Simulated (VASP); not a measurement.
OSZICAR of a VASP run on AlSb (zinc blende):

File OSZICAR:
```
       N       E                     dE             d eps       ncg     rms          rms(c)
DAV:   1     0.103901907851E+02    0.10390E+02   -0.22487E+03   320   0.554E+02
DAV:   2    -0.785105882998E+01   -0.18241E+02   -0.17515E+02   432   0.778E+01
DAV:   3    -0.827894241370E+01   -0.42788E+00   -0.42788E+00   416   0.143E+01
DAV:   4    -0.828162645290E+01   -0.26840E-02   -0.26840E-02   480   0.135E+00
DAV:   5    -0.828163362210E+01   -0.71692E-05   -0.71692E-05   432   0.650E-02    0.325E+00
DAV:   6    -0.822300292643E+01    0.58631E-01   -0.93005E-02   344   0.144E+00    0.200E+00
DAV:   7    -0.820580650218E+01    0.17196E-01   -0.82267E-02   376   0.153E+00    0.408E-01
DAV:   8    -0.820657804728E+01   -0.77155E-03   -0.67311E-03   336   0.467E-01    0.906E-02
DAV:   9    -0.820690556974E+01   -0.32752E-03   -0.51650E-04   408   0.153E-01    0.268E-02
DAV:  10    -0.820694990826E+01   -0.44339E-04   -0.39038E-05   424   0.372E-02    0.138E-02
DAV:  11    -0.820698058657E+01   -0.30678E-04   -0.56053E-05   352   0.489E-02    0.428E-03
DAV:  12    -0.820698112225E+01   -0.53568E-06   -0.65805E-07   440   0.581E-03
   1 F= -.82069811E+01 E0= -.82069811E+01  d E =-.638239E-15
```

Problem. Which electronic solver shows in the log?

Solution. It is blocked Davidson (ALGO = Normal, or the opening steps of other solvers). The INCAR had ALGO = Normal.

Problem. Can the final energy be trusted as converged?

Solution. Self-consistency was reached. It stopped with EDIFF = 1E-6, NELM = 100 (PBE GGA, plane waves, VASP's PBE PAW potentials (set 64)).

The compound is AlSb in the zinc blende structure. The cell was not relaxed at this level. The run is one of a series of settings (LASPH = .FALSE. against the base run), some of them coarse on purpose.
